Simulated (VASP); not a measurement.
## SiRuCl: single point with PBE

The system is SiRuCl.

```
CELL_PARAMETERS angstrom
3.97844 0.00000 0.00000
0.00000 3.97844 0.00000
0.00000 0.00000 7.23530
ATOMIC_POSITIONS crystal
Si 0.50000 0.00000 0.23817
Si 0.00000 0.50000 0.76183
Ru 0.00000 0.50000 0.46916
Ru 0.50000 0.00000 0.53084
Cl 0.50000 0.50000 0.00000
Cl 0.00000 0.00000 0.00000
```

The cell was built by a generator and needn't be a form met in nature.

The cell isn't the ideal one: species swapped into the RbCaAs type (P4/nmm, No. 129).

```
Program             : VASP 6.6.1
Task                : single point
Functional          : PBE
Potentials or basis : VASP PAW PBE potentials, release 64 (Si, Ru_pv, Cl)
Cutoff              : 520 eV
k mesh              : 4 × 4 × 4
Occupations         : gaussian, width 0.1 eV
Spin                : collinear spin, typed start
Starting moments    : [0.0, 0.0, 1.0, 1.0, 0.0, 0.0] μB
```

| Item | Value |
| --- | --- |
| Pressure | 0.1 GPa |
| Largest force | 0.086 eV/Å |
| Band gap on the k mesh | none (metal or under the smearing width) |
| Net moment | 0.00 μB per cell |
| Valence electrons inside the program's atomic spheres | Si 1.52; Ru 12.56; Cl 5.10 |

Forces on the atoms (eV/Å):
```
Si   0.000  0.000 -0.060
Si   0.000  0.000  0.060
Ru   0.000  0.000 -0.086
Ru   0.000  0.000  0.086
Cl   0.000  0.000  0.000
Cl   0.000  0.000  0.000
```

Stress tensor (GPa, compression positive):
```
-0.06  0.00  0.00
 0.00 -0.06  0.00
 0.00  0.00  0.46
```

Levels at points of the mesh, in eV from the Fermi level:
Spin up:
```csv
k point,band 23,band 24,band 25,band 26,band 27,band 28
"(0.00, 0.00, 0.00)",-0.71,-0.39,-0.02,0.34,0.77,1.77
"(0.50, 0.00, 0.00)",-0.61,-0.61,-0.49,-0.49,0.80,0.80
"(0.50, 0.50, 0.00)",-1.24,-1.24,-0.43,-0.43,-0.06,-0.06
"(0.00, 0.00, 0.50)",-0.70,-0.70,-0.40,0.75,0.84,0.84
"(0.50, 0.00, 0.50)",-0.59,-0.59,-0.55,-0.55,0.70,0.70
"(0.50, 0.50, 0.50)",-0.43,-0.43,-0.22,-0.22,0.69,0.69
```
Spin down:
| k point | band 23 | band 24 | band 25 | band 26 | band 27 | band 28 |
| --- | --- | --- | --- | --- | --- | --- |
| (0.00, 0.00, 0.00) | -0.71 | -0.39 | -0.02 | 0.34 | 0.77 | 1.77 |
| (0.50, 0.00, 0.00) | -0.61 | -0.61 | -0.49 | -0.49 | 0.80 | 0.80 |
| (0.50, 0.50, 0.00) | -1.24 | -1.24 | -0.43 | -0.43 | -0.06 | -0.06 |
| (0.00, 0.00, 0.50) | -0.70 | -0.70 | -0.40 | 0.75 | 0.84 | 0.84 |
| (0.50, 0.00, 0.50) | -0.59 | -0.59 | -0.55 | -0.55 | 0.70 | 0.70 |
| (0.50, 0.50, 0.50) | -0.43 | -0.43 | -0.22 | -0.22 | 0.69 | 0.69 |

Wall time 2.9 min on 1 thread of Intel(R) Xeon(R) Platinum 8259CL CPU @ 2.50GHz (Skylake/Cascade Lake) (shared host), peak memory 0.31 GiB.

Caveat: the k mesh is coarse (spacing up to 0.39 Å⁻¹), so the values aren't converged.
